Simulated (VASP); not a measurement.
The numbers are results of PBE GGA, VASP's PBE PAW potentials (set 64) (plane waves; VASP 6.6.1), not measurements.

Input for VASP

KPOINTS:
```
Automatic
0
Gamma
6 6 4
```

INCAR:
```
# general
SYSTEM  = ZnS
PREC    = Accurate
ENCUT   = 480
LREAL   = .FALSE.
LASPH   = .TRUE.

# electronic loop
EDIFF   = 1E-7
NELM    = 100
ALGO    = Normal
LMAXMIX = 4

# smearing
ISMEAR  = 0
SIGMA   = 0.05

# functional
GGA     = PE

# ions
ISIF    = 2

# output
LWAVE   = .FALSE.
LCHARG  = .FALSE.
```

File POSCAR:
```
ZnS
1
    1.9224926603    -3.3298549215     0.0000000000
    1.9224926603     3.3298549215     0.0000000000
    0.0000000000     0.0000000000     6.2991473197
Zn S
2 2
Direct
  0.6441434962   0.3558565038   0.5001177716
  0.3333330000   0.6666670000   0.0001177716
  0.6666670000   0.3333330000   0.8748822284
  0.3333330000   0.6666670000   0.3748822284
```

POTCAR, in this order: Zn S (PBE.64 set). Program: vasp_std.

Output

File OSZICAR:
```
       N       E                     dE             d eps       ncg     rms          rms(c)
DAV:   1     0.230095687970E+03    0.23010E+03   -0.16765E+04  2068   0.185E+03
DAV:   2     0.745264581470E+01   -0.22264E+03   -0.21696E+03  2194   0.365E+02
DAV:   3    -0.139866806897E+02   -0.21439E+02   -0.21274E+02  2500   0.116E+02
DAV:   4    -0.144808444324E+02   -0.49416E+00   -0.49365E+00  2398   0.181E+01
DAV:   5    -0.144900227775E+02   -0.91783E-02   -0.91774E-02  2574   0.244E+00    0.978E+00
DAV:   6    -0.136014798599E+02    0.88854E+00   -0.20527E+00  3220   0.436E+01    0.760E+00
DAV:   7    -0.136361147626E+02   -0.34635E-01   -0.19881E+00  2272   0.815E+00    0.332E+00
DAV:   8    -0.136178410383E+02    0.18274E-01   -0.12910E-01  2758   0.501E+00    0.111E+00
DAV:   9    -0.136186167671E+02   -0.77573E-03   -0.20670E-02  2800   0.278E+00    0.280E-01
DAV:  10    -0.136187950641E+02   -0.17830E-03   -0.15909E-03  2404   0.498E-01    0.176E-01
DAV:  11    -0.136190151017E+02   -0.22004E-03   -0.24825E-04  2372   0.234E-01    0.517E-02
DAV:  12    -0.136190456974E+02   -0.30596E-04   -0.70377E-05  2428   0.233E-01    0.207E-02
DAV:  13    -0.136190468041E+02   -0.11067E-05   -0.89693E-06  2464   0.441E-02    0.126E-02
DAV:  14    -0.136190485002E+02   -0.16961E-05   -0.29805E-06  2278   0.202E-02    0.761E-03
DAV:  15    -0.136190485878E+02   -0.87515E-07   -0.42912E-07  2320   0.116E-02
   1 F= -.13619049E+02 E0= -.13619049E+02  d E =-.477293E-11
```

### OUTCAR
```
------------------------ aborting loop because EDIFF is reached ----------------------------------------
  FORCE on cell =-STRESS in cart. coord.  units (eV):
  Direction    XX          YY          ZZ          XY          YZ          ZX
  --------------------------------------------------------------------------------------
  Total       -0.3898853      1.1646340      0.1750362      0.0000000     -0.6511982      0.0000000
  in kB       -7.7454323     23.1365337      3.4772570      0.0000000    -12.9366560      0.0000000
  external PRESSURE =       6.2894528 kB  Pullay stress =       0.0000000 kB
  volume of cell :       80.65
      direct lattice vectors                 reciprocal lattice vectors
     1.922492660 -3.329854921  0.000000000     0.260079016 -0.150156692  0.000000000
     1.922492660  3.329854921  0.000000000     0.260079016  0.150156692  0.000000000
     0.000000000  0.000000000  6.299147320     0.000000000  0.000000000  0.158751645
 POSITION                                       TOTAL-FORCE (eV/Angst)
 -----------------------------------------------------------------------------------
      1.92249     -0.95995      3.15032         0.000000     -1.027731      0.169171
      1.92249      1.10995      0.00074         0.000000     -0.026454      0.007128
      1.92249     -1.10995      5.51101         0.000000      0.042000     -0.029699
      1.92249      1.10995      2.36144         0.000000      1.012185     -0.146600
 -----------------------------------------------------------------------------------
    total drift:                               -0.000001      0.000021      0.000075
  FREE ENERGIE OF THE ION-ELECTRON SYSTEM (eV)
  ---------------------------------------------------
  free  energy   TOTEN  =       -13.6190485878 eV

  energy  without entropy=      -13.6190485877  energy(sigma->0) =      -13.61904859
```
(Selected blocks of OUTCAR.)

The compound is ZnS in the wurtzite structure, the high-temperature form. This cell was strained or had an atom moved on purpose.
